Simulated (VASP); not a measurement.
Calculation: vdW-DF-cx, VASP's PBE PAW potentials (set 64) (plane waves; VASP 6.6.1).

VASP input:

### POSCAR
```
Be2C
3.0721470
  0.0000000000   0.7071067242   0.7071067242
  0.7071067242   0.0000000000   0.7071067242
  0.7071067242   0.7071067242   0.0000000000
Be C
2 1
Cart
  0.3535533621   0.3535533621   0.3535533621
  1.0606600862   1.0606600862   1.0606600862
  0.0000000000   0.0000000000   0.0000000000
```

File KPOINTS:
```
Automatic mesh
0
Gamma
10 10 10
0 0 0
```

### INCAR
```
EDIFF  =  1E-7   # SCF stop (eV)
ENCUT  =  520   # plane-wave cut-off (eV)
ISIF  =  2   # forces and stress, cell fixed
ALGO  =  Normal
AGGAC  =  0.0
PREC  =  Accurate
LCHARG  =  .TRUE.
GGA  =  CX
LASPH  =  .TRUE.
LREAL  =  .FALSE.
SYSTEM  =  Be2C
NEDOS  =  601   # DOS grid
LEFG  =  .TRUE.
NELM  =  100   # most electronic steps
LUSE_VDW  =  .TRUE.
LORBIT  =  11   # lm-projected
ISMEAR  =  -5
LWAVE  =  .FALSE.
```

POTCAR, in this order: Be C (PBE.64 set). Program: vasp_std.

Output

File OSZICAR:
```
       N       E                     dE             d eps       ncg     rms          rms(c)
DAV:   1     0.665719543401E+01    0.66572E+01   -0.39269E+03   752   0.906E+02
DAV:   2    -0.162197846517E+02   -0.22877E+02   -0.22511E+02  1152   0.125E+02
DAV:   3    -0.166156543814E+02   -0.39587E+00   -0.39587E+00   912   0.174E+01
DAV:   4    -0.166173131755E+02   -0.16588E-02   -0.16588E-02  1208   0.125E+00
DAV:   5    -0.166173138885E+02   -0.71299E-06   -0.71299E-06   904   0.167E-02    0.548E+00
DAV:   6    -0.155985480384E+02    0.10188E+01   -0.43179E+00   784   0.116E+01    0.219E+00
DAV:   7    -0.155730924860E+02    0.25456E-01   -0.17862E-01  1128   0.307E+00    0.127E+00
DAV:   8    -0.155724068950E+02    0.68559E-03   -0.76597E-03   752   0.112E+00    0.202E-01
DAV:   9    -0.155724103750E+02   -0.34800E-05   -0.51507E-05  1272   0.821E-02    0.167E-01
DAV:  10    -0.155724667475E+02   -0.56373E-04   -0.35313E-04   808   0.126E-01    0.216E-02
DAV:  11    -0.155724563639E+02    0.10384E-04   -0.40349E-05   872   0.393E-02    0.876E-03
DAV:  12    -0.155724558712E+02    0.49276E-06   -0.66733E-06  1000   0.180E-02    0.142E-03
DAV:  13    -0.155724559802E+02   -0.10901E-06   -0.51531E-08   696   0.266E-03    0.642E-04
DAV:  14    -0.155724559754E+02    0.47935E-08   -0.93513E-09   432   0.654E-04
   1 F= -.15572456E+02 E0= -.15572456E+02  d E =0.000000E+00
```

File OUTCAR:
```
------------------------ aborting loop because EDIFF is reached ----------------------------------------
  FORCE on cell =-STRESS in cart. coord.  units (eV):
  Direction    XX          YY          ZZ          XY          YZ          ZX
  --------------------------------------------------------------------------------------
  Total        0.0021648      0.0021648      0.0021648     -0.0000000     -0.0000000      0.0000000
  in kB        0.1691656      0.1691656      0.1691656     -0.0000000     -0.0000000      0.0000000
  external PRESSURE =       0.1691656 kB  Pullay stress =       0.0000000 kB
  volume of cell :       20.50
      direct lattice vectors                 reciprocal lattice vectors
     0.000000000  2.172335801  2.172335801    -0.230166993  0.230166993  0.230166993
     2.172335801  0.000000000  2.172335801     0.230166993 -0.230166993  0.230166993
     2.172335801  2.172335801  0.000000000     0.230166993  0.230166993 -0.230166993
  FREE ENERGIE OF THE ION-ELECTRON SYSTEM (eV)
  ---------------------------------------------------
  free  energy   TOTEN  =       -15.5724559754 eV

  energy  without entropy=      -15.5724559754  energy(sigma->0) =      -15.57245598

 total charge

# of ion       s       p       d       tot
------------------------------------------
    1        0.423   0.828   0.000   1.250
    2        0.423   0.828   0.000   1.250
    3        0.805   1.692   0.000   2.497
--------------------------------------------------
tot          1.651   3.347   0.000   4.997

 Electric field gradients after diagonalization (V/A^2)
 (convention: |V_zz| > |V_xx| > |V_yy|)
----------------------------------------------------------------------
 ion       V_xx      V_yy      V_zz     asymmetry (V_yy - V_xx)/ V_zz
----------------------------------------------------------------------
   1      -0.000    -0.000     0.000       0.000
   2      -0.000    -0.000     0.000       0.000
   3      -0.000    -0.000     0.000       0.000
```
(Selected blocks of OUTCAR.)

OUTCAR:
```
 val. band max:        7.6594844867   @ k =   0.0000   0.0000   0.0000

 cond. band min:       8.8081269690   @ k =   0.5000   0.5000   0.0000


 Fermi energy:         7.6968726792

 k-point     1 :       0.0000    0.0000    0.0000
  band No.  band energies     occupation
      1      -7.2807      2.00000
      2       7.6595      2.00000
      3       7.6595      2.00000
      4       7.6595      2.00000
      5      11.8506      0.00000
      6      11.8506      0.00000
      7      11.8506      0.00000
      8      14.3292      0.00000

 k-point     2 :       0.1000    0.0000    0.0000
  band No.  band energies     occupation
      1      -7.1217      2.00000
      2       6.3571      2.00000
      3       7.3635      2.00000
      4       7.3635      2.00000
      5      12.2860      0.00000
      6      12.2860      0.00000
      7      12.6501      0.00000
      8      14.7187      0.00000

 k-point     3 :       0.2000    0.0000    0.0000
  band No.  band energies     occupation
      1      -6.6513      2.00000
      2       4.0481      2.00000
      3       6.7901      2.00000
      4       6.7901      2.00000
      5      13.0163      0.00000
      6      13.0163      0.00000
      7      13.5104      0.00000
      8      15.7272      0.00000

 k-point     4 :       0.3000    0.0000    0.0000
  band No.  band energies     occupation
      1      -5.8990      2.00000
      2       1.7744      2.00000
      3       6.2859      2.00000
      4       6.2859      2.00000
      5      13.1573      0.00000
      6      13.1573      0.00000
      7      14.0769      0.00000
      8      16.6454      0.00000

 k-point     5 :       0.4000    0.0000    0.0000
  band No.  band energies     occupation
      1      -4.9834      2.00000
      2      -0.1049      2.00000
      3       5.9689      2.00000
      4       5.9689      2.00000
      5      12.8601      0.00000
      6      12.8601      0.00000
      7      14.4766      0.00000
...
```

The compound is Be2C in the antifluorite structure. It was relaxed first.
